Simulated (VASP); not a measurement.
# BP (F-43m) in VASP: single point with HSE06

Aim: the single point of BP with HSE06.

All numbers are computed with VASP 6.6.1; they aren't measurements. Logs are shortened: lines on timing, memory, paths and dates and some standing lists are left out, and cuts for length are marked.

## (1) The crystal as given

It takes space group F-43m (No. 216, cubic). Conventional cell: a = 4.548 Å, b = 4.548 Å, c = 4.548 Å, α = 90.00°, β = 90.00°, γ = 90.00°. B (site symmetry -43m) is surrounded by 4 P at 1.97 Å. P (site symmetry -43m) is surrounded by 4 B at 1.97 Å.

The cell was built by a generator and needn't be a form met in nature.

## (2) Single point, HSE06

Contents of POSCAR:

```
BP
1.0
    4.5484046900      0.0000000000      0.0000000000
    0.0000000000      0.0000000000     -4.5484046900
    0.0000000000      4.5484046900      0.0000000000
B P
4 4
Direct
    0.0000000000      0.0000000000      0.0000000000
    0.0000000000      0.5000000000      0.5000000000
    0.5000000000      0.0000000000      0.5000000000
    0.5000000000      0.5000000000      0.0000000000
    0.2500000000      0.2500000000      0.7500000000
    0.2500000000      0.7500000000      0.2500000000
    0.7500000000      0.2500000000      0.2500000000
    0.7500000000      0.7500000000      0.7500000000
```

Contents of INCAR.step1:

```
SYSTEM = BP
PREC = Accurate
ENCUT = 520
EDIFF = 1E-5
ISMEAR = -1
SIGMA = 0.01
LREAL = .FALSE.
LASPH = .TRUE.
NELM = 100
ALGO = Normal
ISIF = 2
LWAVE = .TRUE.
LCHARG = .FALSE.
NBANDS = 26
GGA = PE
LUSENCCL = .FALSE.
```

Contents of INCAR.step2:

```
SYSTEM = BP
PREC = Accurate
ENCUT = 520
EDIFF = 1E-6
ISMEAR = -1
SIGMA = 0.01
LREAL = .FALSE.
LASPH = .TRUE.
NELM = 100
ALGO = Normal
ISIF = 2
LWAVE = .FALSE.
LCHARG = .FALSE.
GGA = PE
LHFCALC = .TRUE.
HFSCREEN = 0.2079
PRECFOCK = Fast
NBANDS = 26
ISTART = 1
LUSENCCL = .FALSE.
```

Contents of KPOINTS:

```
regular mesh
0
G
  2 2 2
  0 0 0
```

Potentials or basis: VASP PAW PBE potentials, release 64 (B, P).

Launch:

```
$ cat potpaw_PBE.64/B/POTCAR potpaw_PBE.64/P/POTCAR > POTCAR
$ cp INCAR.step1 INCAR
$ mpirun -np 1 vasp_std > vasp.out
$ cp INCAR.step2 INCAR
$ mpirun -np 1 vasp_std > vasp.out
```

OUTCAR:

```text
SYSTEM = BP
   PREC = Accurate
   ENCUT = 520
   EDIFF = 1E-6
   ISMEAR = -1
   LREAL = .FALSE.
   LASPH = .TRUE.
   NELM = 100
   ISIF = 2
   GGA = PE
   LHFCALC = .TRUE.
   HFSCREEN = 0.2079
   PRECFOCK = Fast
   ISTART = 1

 ion  position               nearest neighbor table
   1  0.000  0.000  0.000-   5 1.97   6 1.97   7 1.97   8 1.97
   2  0.000  0.500  0.500-   5 1.97   6 1.97   7 1.97   8 1.97
   3  0.500  0.000  0.500-   5 1.97   6 1.97   7 1.97   8 1.97
   4  0.500  0.500  0.000-   5 1.97   6 1.97   7 1.97   8 1.97
   5  0.250  0.250  0.750-   1 1.97   2 1.97   3 1.97   4 1.97
   6  0.250  0.750  0.250-   1 1.97   2 1.97   3 1.97   4 1.97
   7  0.750  0.250  0.250-   1 1.97   2 1.97   3 1.97   4 1.97
   8  0.750  0.750  0.750-   1 1.97   2 1.97   3 1.97   4 1.97

  LATTYP: Found a simple cubic cell.
 ALAT       =     4.5484046900

  Lattice vectors:

 A1 = (   4.5484046900,   0.0000000000,   0.0000000000)
 A2 = (   0.0000000000,   0.0000000000,  -4.5484046900)
 A3 = (   0.0000000000,   4.5484046900,   0.0000000000)

Analysis of symmetry for initial positions (statically):
=====================================================================
 Subroutine PRICEL returns following result:

  LATTYP: Found a face centered cubic cell.
 ALAT       =     4.5484046900

  Lattice vectors:

 A1 = (   2.2742023450,   0.0000000000,   2.2742023450)
 A2 = (   2.2742023450,   2.2742023450,   0.0000000000)
 A3 = (   0.0000000000,   2.2742023450,   2.2742023450)

   4 primitive cells build up your supercell.

 Routine SETGRP: Setting up the symmetry group for a
 simple cubic supercell.

 Subroutine GETGRP returns: Found 24 space group operations
 (whereof 24 operations were pure point group operations)
 out of a pool of 48 trial point group operations.

The static configuration has the point symmetry T_d .

Analysis of symmetry for dynamics (positions and initial velocities):
=====================================================================
 Subroutine PRICEL returns following result:

  LATTYP: Found a face centered cubic cell.
 ALAT       =     4.5484046900

  Lattice vectors:

 A1 = (   2.2742023450,   0.0000000000,   2.2742023450)
 A2 = (   2.2742023450,   2.2742023450,   0.0000000000)
 A3 = (   0.0000000000,   2.2742023450,   2.2742023450)

   4 primitive cells build up your supercell.

 Routine SETGRP: Setting up the symmetry group for a
 simple cubic supercell.

 Subroutine GETGRP returns: Found 24 space group operations
 (whereof 24 operations were pure point group operations)
 out of a pool of 48 trial point group operations.

The dynamic configuration has the point symmetry T_d .

 Subroutine INISYM returns: Found 24 space group operations
 (whereof 24 operations are pure point group operations),
 and found     4 'primitive' translations

----------------------------------------------------------------------------------------

                                     Primitive cell

  volume of cell :      23.5243

  direct lattice vectors                    reciprocal lattice vectors
     2.274202345  0.000000000  2.274202345     0.219857306 -0.219857306  0.219857306
     2.274202345  2.274202345  0.000000000     0.219857306  0.219857306 -0.219857306
     0.000000000  2.274202345  2.274202345    -0.219857306  0.219857306  0.219857306

  length of vectors
     3.216207800  3.216207800  3.216207800     0.380804024  0.380804024  0.380804024

  position of ions in fractional coordinates (direct lattice)
     0.000000000  0.000000000  0.000000000
     0.250000000  0.250000000  0.250000000

  ion indices of the primitive-cell ions
   primitive index   ion index
                 1           1
                 2           5

----------------------------------------------------------------------------------------

 KPOINTS: regular mesh

Automatic generation of k-mesh.
 Grid dimensions read from file:
 generate k-points for:    2    2    2

 Generating k-lattice:

  Cartesian coordinates                     Fractional coordinates (reciprocal lattice)
     0.109928653 -0.000000000  0.000000000     0.500000000  0.000000000  0.000000000
     0.000000000  0.000000000 -0.109928653     0.000000000  0.500000000  0.000000000
    -0.000000000  0.109928653  0.000000000     0.000000000  0.000000000  0.500000000

  Length of vectors
     0.109928653  0.109928653  0.109928653

  Shift w.r.t. Gamma in fractional coordinates (k-lattice)
     0.000000000  0.000000000  0.000000000

 Subroutine IBZKPT returns following result:
 ===========================================

 Found      4 irreducible k-points:

 Following reciprocal coordinates:
            Coordinates               Weight
  0.000000  0.000000  0.000000      1.000000
  0.500000  0.000000  0.000000      3.000000
  0.500000  0.500000  0.000000      3.000000
  0.500000  0.500000  0.500000      1.000000
   k-points           NKPTS =      4   k-points in BZ     NKDIM =      8   number of bands    NBANDS=     26
   number of dos      NEDOS =    301   number of ions     NIONS =      8
   total plane-waves  NPLWV =  46656
   dimension x,y,z NGX =    36 NGY =   36 NGZ =   36
   dimension x,y,z NGXF=    72 NGYF=   72 NGZF=   72
   ions per type =               4   4
   NGX,Y,Z   is equivalent  to a cutoff of  13.16, 13.16, 13.16 a.u.
   NGXF,Y,Z  is equivalent  to a cutoff of  26.32, 26.32, 26.32 a.u.
 SYSTEM =  BP
   PREC   = accura    normal or accurate (medium, high low for compatibility)
   ISTART =      1    job   : 0-new  1-cont  2-samecut
   ICHARG =      0    charge: 1-file 2-atom 10-const
   ISPIN  =      1    spin polarized calculation?
   LNONCOLLINEAR =      F non collinear calculations
   LSORBIT =      F    spin-orbit coupling
   LASPH  =      T    aspherical Exc in radial PAW
   ENCUT  =  520.0 eV  38.22 Ry    6.18 a.u.   8.46  8.46  8.46*2*pi/ulx,y,z
   NELM   =    100;   NELMIN=  2; NELMDL=  0     # of ELM steps
   EDIFF  = 0.1E-05   stopping-criterion for ELM
   LREAL  =      F    real-space projection
   EDIFFG = 0.1E-04   stopping-criterion for IOM
   NSW    =      0    number of steps for IOM
   IBRION =     -1    ionic relax: 0-MD 1-quasi-New 2-CG
   NFREE  =      0    steps in history (QN), initial steepest desc. (CG)
   ISIF   =      2    stress and relaxation
   ISYM   =      3    0-nonsym 1-usesym 2-fastsym
   POTIM  = 0.5000    time-step for ionic-motion
   TEBEG  =    0.0;   TEEND  =   0.0 temperature during run
   PSTRESS=    0.0 pullay stress
   NELECT =      32.0000    total number of electrons
   NUPDOWN=      -1.0000    fix difference up-down
   EMIN   =  10.00;   EMAX   =-10.00  energy-range for DOS
   EFERMI =   0.00;   METHOD = LEGACY
   ISMEAR =    -1;   SIGMA  =   0.01  broadening in eV -4-tet -1-fermi 0-gaus
   EFERMI_NEDOS =   21; number of points for ismear=-14 and -15
   IALGO  =     38    algorithm
   IMIX   =      1    mixing-type and parameters
     AMIX     =   0.40;   BMIX     =  1.00
     AMIX_MAG =   1.60;   BMIX_MAG =  1.00
  volume/ion in A,a.u.               =      11.76        79.38
  Fermi-wavevector in a.u.,A,eV,Ry     =   1.142700  2.159391 17.766002  1.305764
  Thomas-Fermi vector in A             =   2.279398
   LORBIT       =      0    0 simple, 1 ext, 2 COOP (PROOUT), +10 PAW based schemes
   GGA     = PE    functional components
   LHFCALC =     T    Hartree Fock is set to
   PRECFOCK=fast      Normal, Fast or Accurate (Low or Medium for compatibility)
   ENCUT4O =  -1.0   cutoff for four orbital integrals eV
   NKREDX  =     1    reduce k-point grid by
   NKREDY  =     1    reduce k-point grid by
   NKREDZ  =     1    reduce k-point grid by
   AEXX    =    0.2500 exact exchange contribution
   HFSCREEN=    0.2079 screening length (either q_TF or 0.3 A-1)
   HFSCREENC=   0.2079 screening length for correlation (either q_TF or 0.3 A-1)
   ENCUTFOCK=  -1.0 apply spherical cutoff to Coloumb kernel
   IVDW    =     0    specifies the selected vdW correction
   LEPSILON=     F    determine dielectric tensor
   LRPA    =     F    only Hartree local field effects (RPA)
 non-spin polarized calculation
  energy-cutoff  :      520.00
  volume of cell :       94.10
 maximum number of plane-waves:      2560
 NGX is ok and might be reduce to    36
  NGX = 18; NGY = 18; NGZ = 18

 number of electron      31.9999993 magnetization

 Free energy of the ion-electron system (eV)
  ---------------------------------------------------
  ext. energy  EPLUGINS =         0.00000000
  ---------------------------------------------------
  free energy    TOTEN  =       -58.63987738 eV

  energy without entropy =      -58.63987738  energy(sigma->0) =      -58.63987738

 E-fermi :   7.1835     XC(G=0):  -8.9693

 val. band max:        6.9125762636   @ k =   0.0000   0.0000   0.0000
 cond. band min:       9.0480701260   @ k =   0.0000   0.0000   0.0000
 fundamental gap:      2.1354938625
 Fermi energy:         7.1835089277

 k-point     1 :       0.0000    0.0000    0.0000
  band No.  band energies     occupation
      1     -10.0673      2.00000
      2      -4.7145      2.00000
      3      -4.7145      2.00000
      4      -4.7145      2.00000
      5      -2.5681      2.00000
      6      -2.5681      2.00000
      7      -2.5681      2.00000
      8       2.4377      2.00000
      9       2.4377      2.00000
     10       2.4377      2.00000
     11       2.4377      2.00000
     12       2.4377      2.00000
     13       2.4377      2.00000
     14       6.9126      2.00000
     15       6.9126      2.00000
     16       6.9126      2.00000
     17       9.0481      0.00000
     18       9.0481      0.00000
     19       9.0481      0.00000
     20       9.3881      0.00000
     21       9.3881      0.00000
     22       9.3881      0.00000
     23      11.3145      0.00000
     24      11.3145      0.00000
     25      11.3145      0.00000
     26      15.5617      0.00000

 k-point     2 :       0.5000    0.0000    0.0000
  band No.  band energies     occupation
      1      -8.4469      2.00000
      2      -8.4469      2.00000
      3      -4.4201      2.00000
      4      -4.4201      2.00000
      5      -2.0133      2.00000
      6      -2.0133      2.00000
      7       0.8054      2.00000
      8       0.8054      2.00000
      9       1.0263      2.00000
     10       1.0263      2.00000
     11       2.8603      2.00000
     12       2.8603      2.00000
     13       3.9784      2.00000
     14       3.9784      2.00000
     15       3.9784      2.00000
     16       3.9784      2.00000
     17       9.5880      0.00000
     18       9.5880      0.00000
     19      12.8640      0.00000
     20      12.8640      0.00000
     21      13.2915      0.00000
     22      13.2915      0.00000
     23      14.7006      0.00000
     24      14.7006      0.00000
     25      15.4527      0.00000
     26      15.4528      0.00000

 k-point     3 :       0.5000    0.5000    0.0000
  band No.  band energies     occupation
      1      -6.9753      2.00000
      2      -6.9753      2.00000
      3      -6.9753      2.00000
      4      -6.9753      2.00000
      5      -0.1845      2.00000
      6      -0.1845      2.00000
      7      -0.1845      2.00000
      8      -0.1845      2.00000
      9       1.2748      2.00000
     10       1.2748      2.00000
     11       1.2748      2.00000
     12       1.2748      2.00000
     13       4.8218      2.00000
     14       4.8218      2.00000
     15       4.8218      2.00000
     16       4.8218      2.00000
     17      11.7545      0.00000
     18      11.7545      0.00000
     19      11.7545      0.00000
     20      11.7545      0.00000
     21      14.5345      0.00000
     22      14.5345      0.00000
     23      14.5345      0.00000
     24      14.5345      0.00000
     25      15.5821      0.00000
     26      15.5821      0.00000

 k-point     4 :       0.5000    0.5000    0.5000
  band No.  band energies     occupation
      1      -6.4299      2.00000
      2      -6.4299      2.00000
      3      -6.4299      2.00000
      4      -6.4299      2.00000
      5      -2.9797      2.00000
      6      -2.9797      2.00000
      7      -2.9797      2.00000
      8      -2.9797      2.00000
      9       5.0039      2.00000
     10       5.0039      2.00000
     11       5.0039      2.00000
     12       5.0039      2.00000
     13       5.0039      2.00000
     14       5.0039      2.00000
     15       5.0039      2.00000
     16       5.0039      2.00000
     17      11.6838      0.00000
     18      11.6838      0.00000
     19      11.6838      0.00000
     20      11.6838      0.00000
     21      12.6795      0.00000
     22      12.6795      0.00000
     23      12.6795      0.00000
     24      12.6795      0.00000
     25      12.6795      0.00000
     26      12.6795      0.00000

------------------------ aborting loop because EDIFF is reached ----------------------------------------

  FORCE on cell =-STRESS in cart. coord.  units (eV):
  Direction    XX          YY          ZZ          XY          YZ          ZX
  --------------------------------------------------------------------------------------
  -------------------------------------------------------------------------------------
  Total       -1.0826181     -1.0826181     -1.0826181     -0.0000000      0.0000000      0.0000000
  in kB      -18.4335327    -18.4335327    -18.4335327     -0.0000000      0.0000000      0.0000000
  external PRESSURE =     -18.4335327 kB  Pullay stress =       0.0000000 kB

 VOLUME and BASIS-vectors are now :
 -----------------------------------------------------------------------------
  energy-cutoff  :      520.00
  volume of cell :       94.10
      direct lattice vectors                 reciprocal lattice vectors
     4.548404690  0.000000000  0.000000000     0.219857306 -0.000000000  0.000000000
     0.000000000  0.000000000 -4.548404690     0.000000000  0.000000000 -0.219857306
     0.000000000  4.548404690  0.000000000    -0.000000000  0.219857306  0.000000000

 POSITION                                       TOTAL-FORCE (eV/Angst)
 -----------------------------------------------------------------------------------
      0.00000      0.00000      0.00000        -0.000000     -0.000000      0.000000
      0.00000      2.27420     -2.27420        -0.000000     -0.000000      0.000000
      2.27420      2.27420      0.00000        -0.000000     -0.000000      0.000000
      2.27420      0.00000     -2.27420         0.000000     -0.000000      0.000000
      1.13710      3.41130     -1.13710        -0.000000      0.000000      0.000000
      1.13710      1.13710     -3.41130         0.000000     -0.000000     -0.000000
      3.41130      1.13710     -1.13710         0.000000      0.000000     -0.000000
      3.41130      3.41130     -3.41130         0.000000      0.000000     -0.000000
 -----------------------------------------------------------------------------------
    total drift:                               -0.000011      0.000001      0.000004

  FREE ENERGIE OF THE ION-ELECTRON SYSTEM (eV)
  ---------------------------------------------------
  free  energy   TOTEN  =       -58.6398773805 eV

  energy  without entropy=      -58.6398773805  energy(sigma->0) =      -58.63987738
```

Run time: 1.9 min. Hardware: 1 × NVIDIA H100 80GB with 1 thread of AMD EPYC 7R13 (Zen 3), shared host; peak memory 1.3 GiB.

What came out:

| Quantity | Value |
| --- | --- |
| Free energy | -58.6399 eV |
| Pressure | -1.8 GPa |
| Band gap on the k mesh | 2.14 eV |

Caveat: the k mesh is coarse (spacing up to 0.69 Å⁻¹), so the values aren't converged, least of all with exact exchange; the PAW data sets were made with another functional, which shifts forces and pressure a little.
